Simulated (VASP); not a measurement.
## Ni(111), as cut: electronic structure

Aim: model Ni(111) by a slab and find how far its highest filled level lies below the vacuum.

Method: PBE, spin-polarised from a ferromagnetic start; plane waves and PAW (Ni), in VASP 6.6.1.

Most raw output is cut from this account.

## 1. Set-up

The cell holds 7 atoms: 7 Ni. Cell: a = 2.489 Å, b = 2.489 Å, c = 30.194 Å, α = 90.0°, β = 90.0°, γ = 60.0°. Vacuum lies along c.

Structure file:

```
Ni
1.0
     2.48902    0.00000    0.00000
     1.24451    2.15555    0.00000
     0.00000    0.00000   30.19364
Ni
7
Direct
  0.00000 0.00000 0.29808
  0.33333 0.33333 0.36538
  0.66667 0.66667 0.43269
  0.00000 0.00000 0.50000
  0.33333 0.33333 0.56731
  0.66667 0.66667 0.63462
  0.00000 0.00000 0.70192
```

## 2. Potential and states of the slab

A static run writes the electrostatic potential without exchange and correlation (LVHAR), which is flat in the vacuum and gives the level to count from. The dipole correction cancels the field that unlike faces would set up across the vacuum.

File INCAR:

```
SYSTEM = Ni
PREC = Normal
ENCUT = 300
EDIFF = 1E-06
NELM = 120
ISMEAR = -1
SIGMA = 0.1
LREAL = .FALSE.
ALGO = Fast
GGA = PE
NBANDS = 57
ISPIN = 2
MAGMOM = 1 1 1 1 1 1 1
LMAXMIX = 4
LORBIT = 11
LWAVE = .FALSE.
LCHARG = .TRUE.
IDIPOL = 3
LDIPOL = .TRUE.
DIPOL = 0.5 0.5 0.5
LVHAR = .TRUE.
LVACPOTAV = .TRUE.
LELF = .TRUE.
NEDOS = 1500
```

File POSCAR:

```
Ni
1.0
    2.4890158698      0.0000000000      0.0000000000
    1.2445079349      2.1555509736      0.0000000000
    0.0000000000      0.0000000000     30.1936376853
Ni
7
Direct
    0.0000000000      0.0000000000      0.2980760415
    0.3333333333      0.3333333333      0.3653840277
    0.6666666667      0.6666666667      0.4326920138
    0.0000000000      0.0000000000      0.5000000000
    0.3333333333      0.3333333333      0.5673079862
    0.6666666667      0.6666666667      0.6346159723
    0.0000000000      0.0000000000      0.7019239585
```

File KPOINTS:

```
Automatic mesh
0
Gamma
21 21 1
0 0 0
```

File KPOINTS_OPT:

```
Line mode
14
Line-mode
Reciprocal
  0.00000000   0.00000000   0.00000000 GAMMA
  0.00000000  -0.50000000   0.00000000 M

  0.00000000  -0.50000000   0.00000000 M
  0.33333333  -0.33333333   0.00000000 K

  0.33333333  -0.33333333   0.00000000 K
  0.00000000   0.00000000   0.00000000 GAMMA
```

Potentials, in the order of the species: Ni (PBE family, release 64).

Launch:

```
$ mpirun -np 2 vasp_std
```

Wall time 9.9 min (2 MPI ranks of Intel Xeon Platinum 8488C (Sapphire Rapids), shared host); peak memory 0.68 GiB.

The magnetic state follows from one typed start and may not be the lowest. With spin, VASP writes an ELF for each channel. LASPH is off, so gradient terms of the non-spherical density inside the spheres are left out; for open d or f shells this can shift gaps and moments.

Numbers from this step:

- electronic cycles: 42
- electrons: 70
- free energy (TOTEN): -37.26 eV
- energy at zero smearing: -37.06 eV
- Fermi energy: 1.773 eV
- moment of the cell, from the last line of the log: 4.426 μB
- metallic: yes
- DOS at the Fermi level: 12.50 states/eV/cell
- dipole moment: 0, 0, 0 e·Å
- work functions of the upper and lower face: 5.063, 5.063 eV

Spin moment in the PAW sphere by atom:

| atom | spin moment in the PAW sphere (μB) |
| --- | --- |
| Ni1 | 0.671 |
| Ni2 | 0.664 |
| Ni3 | 0.623 |
| Ni4 | 0.616 |
| Ni5 | 0.623 |
| Ni6 | 0.664 |
| Ni7 | 0.671 |

Spin up. Electronic bands along the path, in eV, zero at the Fermi level; # counts the bands kept:

| point | #32 | #33 | #34 | #35 | #36 | #37 | #38 | #39 |
| --- | --- | --- | --- | --- | --- | --- | --- | --- |
| Γ | -1.22 | -1.22 | -1.05 | -1.05 | -0.83 | -0.83 | -0.67 | -0.67 |
| 0.46 of the way | -1.24 | -1.17 | -1.11 | -0.98 | -0.82 | -0.70 | -0.66 | -0.56 |
| M | -0.51 | -0.47 | -0.40 | -0.39 | 0.25 | 1.09 | 1.79 | 2.25 |
| 0.54 of the way | -0.69 | -0.67 | -0.57 | -0.55 | 2.29 | 2.63 | 2.98 | 3.32 |
| K | -0.81 | -0.70 | -0.70 | -0.69 | 4.78 | 4.80 | 4.80 | 4.88 |
| 0.46 of the way | -0.79 | -0.79 | -0.77 | -0.66 | -0.57 | -0.56 | -0.51 | -0.01 |
| Γ | -1.22 | -1.22 | -1.05 | -1.05 | -0.83 | -0.83 | -0.67 | -0.67 |

The density of states has structure finer than the step of the table below, so its rows give means over 0.5 eV, whole bins alone (the curve runs from -10.3 to 7.98 eV). Peaks (eV: height): total up -2.16: 11.6, -0.70: 12.7; total down -1.51: 11.1, 0.08: 11.5; Ni s up -4.49: 0.529, 0.80: 0.127, 6.68: 0.306; Ni s down -4.18: 0.502, -1.72: 0.116, 1.28: 0.106, 6.94: 0.326; Ni p up -2.42: 0.439, 2.72: 0.393, 3.35: 0.395, 7.61: 0.359.

Density of states against energy, zero at the Fermi level; means over each step; 7 of 8 lines; values in states/eV/cell:

| energy (eV) | total up | total down | Ni s up | Ni s down | Ni p up | Ni p down | Ni d up |
| --- | --- | --- | --- | --- | --- | --- | --- |
| -10.0 | 0 | 0 | 0 | 0 | 0 | 0 | 0 |
| -9.5 | 2.7e-4 | 4.0e-4 | 1.7e-4 | 2.4e-4 | 0 | 0 | 0 |
| -9.0 | 0.0227 | 0.0276 | 0.0161 | 0.0195 | 2.9e-4 | 4.0e-4 | 0 |
| -8.5 | 0.119 | 0.126 | 0.0820 | 0.0868 | 0.00422 | 0.00475 | 0 |
| -8.0 | 0.213 | 0.216 | 0.141 | 0.142 | 0.0132 | 0.0138 | 0.00105 |
| -7.5 | 0.286 | 0.290 | 0.178 | 0.180 | 0.0259 | 0.0269 | 0.00454 |
| -7.0 | 0.359 | 0.355 | 0.210 | 0.207 | 0.0415 | 0.0420 | 0.0112 |
| -6.5 | 0.441 | 0.428 | 0.237 | 0.233 | 0.0604 | 0.0602 | 0.0261 |
| -6.0 | 0.564 | 0.534 | 0.276 | 0.267 | 0.0863 | 0.0850 | 0.0566 |
| -5.5 | 0.763 | 0.664 | 0.320 | 0.295 | 0.120 | 0.114 | 0.141 |
| -5.0 | 1.34 | 0.905 | 0.408 | 0.340 | 0.169 | 0.152 | 0.496 |
| -4.5 | 2.99 | 1.62 | 0.513 | 0.428 | 0.235 | 0.203 | 1.80 |
| -4.0 | 5.17 | 2.94 | 0.388 | 0.471 | 0.288 | 0.259 | 3.92 |
| -3.5 | 6.01 | 4.37 | 0.146 | 0.326 | 0.320 | 0.295 | 5.02 |
| -3.0 | 6.66 | 5.38 | 0.0578 | 0.125 | 0.365 | 0.319 | 5.73 |
| -2.5 | 9.39 | 6.07 | 0.0987 | 0.0537 | 0.427 | 0.391 | 8.29 |
| -2.0 | 10.4 | 8.08 | 0.0946 | 0.0900 | 0.358 | 0.475 | 9.41 |
| -1.5 | 9.13 | 10.5 | 0.0670 | 0.0990 | 0.232 | 0.434 | 8.43 |
| -1.0 | 11.1 | 8.45 | 0.0610 | 0.0584 | 0.150 | 0.273 | 10.6 |
| -0.5 | 8.55 | 9.23 | 0.0723 | 0.0478 | 0.105 | 0.187 | 8.19 |
| 0.0 | 1.51 | 10.6 | 0.0953 | 0.0518 | 0.149 | 0.118 | 1.14 |
| 0.5 | 1.09 | 4.13 | 0.104 | 0.0729 | 0.197 | 0.133 | 0.629 |
| 1.0 | 1.11 | 1.34 | 0.114 | 0.0883 | 0.257 | 0.185 | 0.538 |
| 1.5 | 1.03 | 1.21 | 0.108 | 0.0967 | 0.276 | 0.230 | 0.445 |
| 2.0 | 1.00 | 1.16 | 0.104 | 0.0977 | 0.304 | 0.283 | 0.375 |
| 2.5 | 0.998 | 1.05 | 0.0921 | 0.0849 | 0.345 | 0.303 | 0.332 |
| 3.0 | 0.904 | 1.07 | 0.0762 | 0.0882 | 0.330 | 0.334 | 0.278 |
| 3.5 | 0.919 | 0.942 | 0.0709 | 0.0631 | 0.356 | 0.333 | 0.264 |
| 4.0 | 0.755 | 0.851 | 0.0511 | 0.0558 | 0.296 | 0.306 | 0.214 |
| 4.5 | 0.727 | 0.747 | 0.0414 | 0.0453 | 0.281 | 0.262 | 0.185 |
| 5.0 | 0.808 | 0.874 | 0.0375 | 0.0344 | 0.250 | 0.271 | 0.166 |
| 5.5 | 0.768 | 0.777 | 0.0496 | 0.0349 | 0.179 | 0.190 | 0.137 |
| 6.0 | 1.04 | 0.843 | 0.180 | 0.0733 | 0.159 | 0.159 | 0.234 |
| 6.5 | 1.47 | 1.28 | 0.282 | 0.242 | 0.229 | 0.166 | 0.327 |
| 7.0 | 1.66 | 1.71 | 0.288 | 0.315 | 0.276 | 0.255 | 0.334 |
| 7.5 | 1.66 | 1.74 | 0.219 | 0.258 | 0.330 | 0.314 | 0.309 |

The planar average of the electrostatic potential oscillates, so the rows of the table below give means over windows of 2 Å about each position, cut where the curve ends. Its maxima inside the range that stand out by 2 % of the span (Å: eV): 10.0: -0.101, 12.0: -0.187, 14.0: -0.230, 16.2: -0.230, 18.2: -0.187, 20.2: -0.101. Its minima: 9.0: -20.6, 11.1: -20.6, 13.1: -20.7, 15.1: -20.8, 17.1: -20.7, 19.1: -20.6, 21.2: -20.6.

Zero at the Fermi level. The planar average of the electrostatic potential by height; means over each step:

height (Å), planar average of the electrostatic potential (eV) and a bar from the least value:
```
     1.00        5.1 ##############################
     3.00        5.1 ##############################
     5.00        5.1 ##############################
     7.00        4.4 #############################
     9.00       -9.2 #
    11.00       -9.5 
    13.00       -9.5 
    15.00       -9.5 
    17.00       -9.5 
    19.00       -9.5 
    21.00       -9.3 
    23.00        4.0 ############################
    25.00        5.1 ##############################
    27.00        5.1 ##############################
    29.00        5.1 ##############################
```

Density of states in the PAW spheres, an atom over height of the layer and energy from the Fermi level.

Ten even steps from '_' (0.02 states/eV) to '@' (3.15 states/eV), each cell a mean:
```
::::::::::::::
++++++++++++++
##**********##
@@%%%%%%%%%%@@
@@##########@@
@@##########@@
%%##########%%
**##########**
==++++++++++==
--++++++++++--
::==========::
::==------==::
..::::::::::..
__..........__
______________
______________
______________
______________
______________
______________
______________
______________
```
Columns: height of the layer (Å) from 9 to 21.2; rows upwards: energy from the Fermi level (eV) from -7.9 to 0.5.

Spin down. The electronic bands at the labelled points (eV, zero at the Fermi level; # counts the bands kept):

| point | #28 | #29 | #30 | #31 | #32 | #33 | #34 | #35 |
| --- | --- | --- | --- | --- | --- | --- | --- | --- |
| Γ | -0.64 | -0.64 | -0.63 | -0.63 | -0.53 | -0.53 | -0.35 | -0.35 |
| 0.46 of the way | -0.85 | -0.76 | -0.73 | -0.63 | -0.53 | -0.50 | -0.42 | -0.31 |
| M | 0.16 | 0.18 | 0.22 | 0.25 | 0.26 | 0.33 | 0.42 | 0.42 |
| 0.54 of the way | -0.25 | -0.06 | -0.01 | 0.01 | 0.08 | 0.12 | 0.23 | 0.26 |
| K | -0.62 | -0.10 | -0.02 | -0.01 | -0.01 | 0.09 | 0.09 | 0.09 |
| 0.46 of the way | -0.60 | -0.47 | -0.44 | -0.19 | -0.09 | -0.07 | 0.02 | 0.08 |
| Γ | -0.64 | -0.64 | -0.63 | -0.63 | -0.53 | -0.53 | -0.35 | -0.35 |

Force by atom:

| atom | x (eV/Å) | y (eV/Å) | z (eV/Å) | size |
| --- | --- | --- | --- | --- |
| Ni1 | 0.000 | 0.000 | 0.134 | 0.134 |
| Ni2 | 0.000 | 0.000 | -0.124 | 0.124 |
| Ni3 | 0.000 | 0.000 | -0.021 | 0.021 |
| Ni4 | 0.000 | 0.000 | 0.000 | 0.000 |
| Ni5 | 0.000 | 0.000 | 0.021 | 0.021 |
| Ni6 | 0.000 | 0.000 | 0.124 | 0.124 |
| Ni7 | 0.000 | 0.000 | -0.134 | 0.134 |

Spin density in the ca plane at fractional y = 0.000, with atoms of Ni within 0.2 Å of it.

Ten even steps from '0' (0.0 e/Å³) to '9' (1.1 e/Å³), each cell a mean:
```
00000000000015730000000000000277200000000000
00000000000001210000000000000022000000000000
00000000000000000000000000000000000000000000
00000000000000000000000000000000000000000000
00000000000000000000000000000000000000000000
00000000000000100000000000000011000000000000
00000000000004520000000000000155200000000000
00000000000017950000000000000399400000000000
```
Columns run along c (16.0 Å, from fractional 0.34 to 0.87 of the cell), rows up along a (2.5 Å). Atoms in or near the plane, at fractional coordinates: Ni at (0.50, 0.00), Ni at (0.70, 0.00).

Valence density in the ca plane at fractional y = 0.000, with atoms of Ni within 0.2 Å of it. It is the smooth field of the valence electrons, not physical close to the nuclei.

Values in units of 1e0 e/Å³, 5 rows by 16 columns, each cell a mean:
```
0.3 0.3 0.2 0.3 1.9 4.9 0.3 0.3 0.2 0.3 1.4 5.4 0.2 0.0 0.0 0.0
0.4 0.5 0.4 0.5 0.4 0.7 0.4 0.5 0.3 0.5 0.4 0.7 0.1 0.0 0.0 0.0
0.5 0.7 0.5 0.7 0.3 0.3 0.4 0.8 0.4 0.8 0.3 0.3 0.1 0.0 0.0 0.0
0.3 0.4 0.3 0.4 0.8 1.7 0.3 0.4 0.3 0.4 0.6 1.8 0.1 0.0 0.0 0.0
0.3 0.2 0.2 0.3 2.7 7.0 0.3 0.2 0.2 0.3 1.9 7.8 0.2 0.0 0.0 0.0
```
Columns run along c (16.0 Å, from fractional 0.34 to 0.87 of the cell), rows up along a (2.5 Å). Atoms in or near the plane, at fractional coordinates: Ni at (0.50, 0.00), Ni at (0.70, 0.00).

ELF of down spins in the ca plane at fractional y = 0.000, with atoms of Ni within 0.2 Å of it. It is the smooth field of the valence electrons, not physical close to the nuclei.

Values, 5 rows by 16 columns, each cell a mean:
```
0.29 0.26 0.26 0.30 0.12 0.10 0.29 0.26 0.26 0.29 0.16 0.06 0.10 0.12 0.00 0.00
0.22 0.23 0.23 0.22 0.23 0.22 0.23 0.22 0.24 0.22 0.24 0.22 0.18 0.05 0.01 0.00
0.20 0.21 0.22 0.20 0.28 0.28 0.21 0.20 0.23 0.19 0.27 0.30 0.23 0.08 0.04 0.00
0.25 0.24 0.24 0.25 0.19 0.17 0.26 0.23 0.24 0.24 0.20 0.15 0.14 0.05 0.01 0.00
0.32 0.28 0.27 0.33 0.10 0.07 0.32 0.28 0.27 0.33 0.13 0.04 0.10 0.04 0.00 0.00
```
Columns run along c (16.0 Å, from fractional 0.34 to 0.87 of the cell), rows up along a (2.5 Å). Atoms in or near the plane, at fractional coordinates: Ni at (0.50, 0.00), Ni at (0.70, 0.00).

The map of layer states is cut here 0.5 eV above the Fermi level, so it leaves out the states above that.

The program warns that it found no field-free vacuum at its default tolerance, so these levels carry more doubt.

On this mesh the fine structure of the density of states is sampling noise, and high empty states may be cut by the number of bands.

## 3. Putting the energies together

This step: slab, PBE; plane waves and PAW (VASP 6.6.1).

No new run; the numbers come from the runs before.

## 4. Slab, other settings, job self-consistent run, mode wide

This step: PBE, spin-polarised from a ferromagnetic start; plane waves and PAW (Ni) (VASP 6.6.1).

The run is repeated with some settings moved, to see what they change.

INCAR, as its differences from that of step 2:

```diff
@@ -10,3 +10,3 @@
 GGA = PE
-NBANDS = 57
+NBANDS = 46
 ISPIN = 2
@@ -16,3 +16,4 @@
 LWAVE = .FALSE.
-LCHARG = .TRUE.
+LCHARG = .FALSE.
+KPAR = 2
 IDIPOL = 3
@@ -22,3 +23 @@
 LVACPOTAV = .TRUE.
-LELF = .TRUE.
-NEDOS = 1500
```

POSCAR is that of step 2.

KPOINTS is that of step 2.

Launch:

```
$ mpirun -np 2 vasp_std
```

Run time: 5.5 min. Hardware: 2 MPI ranks; peak memory 0.62 GiB; 11 min of CPU time.

Force by atom:

(Unchanged from step 2.)

The settings drawn for this run equal those of the run that it repeats.

Against the run that it repeats, NBANDS also differs.

The two runs compared:

| quantity | this run | the run it repeats | difference |
| --- | --- | --- | --- |
| energy at zero smearing (eV) | -37.059 | -37.059 | 8.8e-7 |
| free energy (TOTEN) (eV) | -37.262 | -37.262 | 2.0e-7 |

The energy stays within 0.1 meV an atom.

## 5. Summary of results

```json
{"work function of the clean slab": "5.06 eV"}
```

What this shows: The work function is 5.06 eV at both faces. The program warned about the flatness of the vacuum, which adds doubt to these levels. The largest moment is 0.67 μB. No atom was relaxed. The cell in the plane was kept as given and was not relaxed here.

[Lines on the potential files, build, host, timing and source positions are cut from VASP's logs without a mark.]

[Logs are printed without paths, hosts, clocks, repeated set-up lines and the standing remarks that a program may print on its own settings, such as how far it seeks lower states.]

[Hosts, paths, dates, database ids (printed as entryN), source tags and the programs' standing remarks are cut or masked in the printed files.]

[Runs that stopped without an error message from VASP are left out.]

[In band tables of VASP the shares of atoms and orbitals are scaled to a sum of 1 inside the atoms' spheres.]
